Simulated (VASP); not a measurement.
VASP runs on GaN (zinc blende) share one base input (PBE GGA, plane waves, VASP's PBE PAW potentials (set 64)) and change the settings named in each case.

**INCAR**
```
# general
SYSTEM  = GaN
PREC    = Accurate
ENCUT   = 520
LREAL   = .FALSE.
LASPH   = .TRUE.

# electronic loop
EDIFF   = 1E-6
NELM    = 100
ALGO    = Normal
LMAXMIX = 4

# smearing
ISMEAR  = 0
SIGMA   = 0.05

# functional
GGA     = PE

# ions
ISIF    = 2

# output
LWAVE   = .FALSE.
LCHARG  = .FALSE.
```

**POSCAR**
```
GaN
3.2600450
  0.0000000000   0.7071068037   0.7071068037
  0.7071068037   0.0000000000   0.7071068037
  0.7071068037   0.7071068037   0.0000000000
Ga N
1 1
direct
  0.0000000000   0.0000000000   0.0000000000
  0.2500000000   0.2500000000   0.2500000000
```

KPOINTS:
```
Automatic mesh
0
Gamma
9 9 9
0 0 0
```

POTCAR, in this order: Ga_d N (PBE.64 set). Program: vasp_std.

```json
[
 {"change": "base run", "E(σ→0) (eV/atom)": "-6.0673", "pressure (GPa)": "-6.23", "electronic steps": "13"},
 {"change": "EDIFF = 1E-2", "E(σ→0) (eV/atom)": "(withheld)", "pressure (GPa)": "(withheld)", "electronic steps": "8"},
 {"change": "EDIFF = 1E-3", "E(σ→0) (eV/atom)": "-6.0673", "pressure (GPa)": "(withheld)", "electronic steps": "10"},
 {"change": "EDIFF = 1E-4", "E(σ→0) (eV/atom)": "-6.0673", "pressure (GPa)": "-6.07", "electronic steps": "11"},
 {"change": "EDIFF = 1E-5", "E(σ→0) (eV/atom)": "-6.0673", "pressure (GPa)": "-6.32", "electronic steps": "12"},
 {"change": "EDIFF = 1E-8", "E(σ→0) (eV/atom)": "-6.0673", "pressure (GPa)": "-6.23", "electronic steps": "15"}
]
```

Task: Fill in the missing entries.

Result: 
- EDIFF = 1E-2, E(σ→0) (eV/atom): -6.0702
- EDIFF = 1E-2, pressure (GPa): -26.45
- EDIFF = 1E-3, pressure (GPa): -7.30

Left out are runs that ran out of time, are held back, or changed the cell or the kind of run, fixed moments of cells without a moment, rows past the twelfth, gaps on odd meshes, pressures of charged cells and columns that move by less than the noise.

The compound is GaN in the zinc blende structure, a metastable form; wurtzite is the usual one. The cell was not relaxed at this level.
